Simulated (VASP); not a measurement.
A run of VASP 6.6.1 is set up as follows.

The input INCAR:

```
SYSTEM = GdSeCl
PREC     = Accurate       ! precision mode
ENCUT    = 520            ! plane-wave cutoff, eV
EDIFF    = 1E-6           ! SCF threshold, eV
ISMEAR   = 0              ! smearing method
SIGMA    = 0.02           ! smearing width, eV
LREAL    = .False.        ! projectors in reciprocal space
LASPH    = .True.         ! aspherical terms in the spheres
NELM     = 150            ! most SCF steps
ALGO     = Normal         ! electronic algorithm
ISIF     = 2              ! what is computed and relaxed
LWAVE    = .False.        ! write WAVECAR
LCHARG   = .False.        ! write CHGCAR
ISPIN    = 2              ! spin polarisation
MAGMOM   = 7.71 0 0       ! initial moments
LORBIT   = 11             ! projections on sites
LMAXMIX  = 6              ! l up to which the mixer works
LDAU     = .True.         ! DFT+U
LDAUTYPE = 2            
LDAUL    = 3 -1 -1        ! shell
LDAUU    = 6 0 0          ! U, eV
LDAUJ    = 0 0 0        
LDAUPRINT= 1            
LDIPOL   = .True.       
IDIPOL   = 3            
DIPOL    = 0.5 0.5 0.500
GGA      = PE             ! functional
IVDW     = 12             ! dispersion correction
NBANDS   = 26             ! bands
```

The input KPOINTS:

```
regular mesh
0
Gamma
  9 9 1
  0 0 0
```

File POSCAR:

```
GdSeCl
1.0
    3.8688526833      0.0000000000      0.0000000000
   -1.9344263417      3.3505247072      0.0000000000
    0.0000000000      0.0000000000     32.0000000000
Gd Se Cl
1 1 1
Direct
    0.0000000000      0.0000000000      0.5020110980
    0.3333333333      0.6666666667      0.5528681062
    0.3333333333      0.6666666667      0.4451207958
```

Potentials or basis: VASP PAW PBE potentials, release 64 (Gd, Se, Cl).

The run is started by

```console
$ cat potpaw_PBE.64/Gd/POTCAR potpaw_PBE.64/Se/POTCAR potpaw_PBE.64/Cl/POTCAR > POTCAR
$ mpirun -np 1 vasp_std > vasp.out
```

**Question.** Predict the site moments.

**Answer.** Gd +6.88; Se -0.07; Cl -0.02 μB.

**Question.** What does it give for the net moment?

**Answer.** 7.00 μB per cell.

Forces on the atoms (eV/Å):
```
Gd   0.000  0.000 -0.012
Se   0.000  0.000  0.022
Cl   0.000  0.000 -0.010
```

 The state reached can hang on the start; a lower one may exist.

Cost: the PBE+D3(BJ)+U single point behind this (3 atoms in its input) took 11 min (wall time) on one MPI rank of Intel Xeon Platinum 8488C (Sapphire Rapids). The host was shared, so the time is rough.
